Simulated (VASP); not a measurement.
Here is the system:

```
MgF2
1.0
    4.61520     0.00000     0.00000
    0.00000     4.61520     0.00000
    0.00000     0.00000     3.04778
Mg F
2 4
Cartesian
  2.33455   2.30835   1.51304
 -0.00778  -0.01314  -0.01507
  3.23960   3.23973   0.01930
  1.36987   1.41692   0.03679
  3.73038   0.91986   1.53491
  0.87137   3.66628   1.48271
```

The numbers are results of PBE GGA, VASP's PBE PAW potentials (set 64) (plane waves; VASP), not measurements. Settings: 400 eV cut-off, 4×4×6 Γ-centred mesh, Fermi-Dirac smearing of 0.050 eV, potentials Mg F.

At this cut-off the stress carries a Pulay error, which pulls relaxed volumes low.

Task: Estimate the energy per atom (σ→0), pressure, largest force.

Result: 
* **energy per atom (σ→0)**: -507.5 kJ/mol of atoms
* **pressure**: -6.32 GPa
* **largest force**: 0.518 eV/Å

Only differences to runs with the same potentials and settings are physical.

The structure comes from a computed database's MgF2 entry; how it stands against other phases isn't given here. The cell was not relaxed at this level, atoms are displaced from their ideal sites.
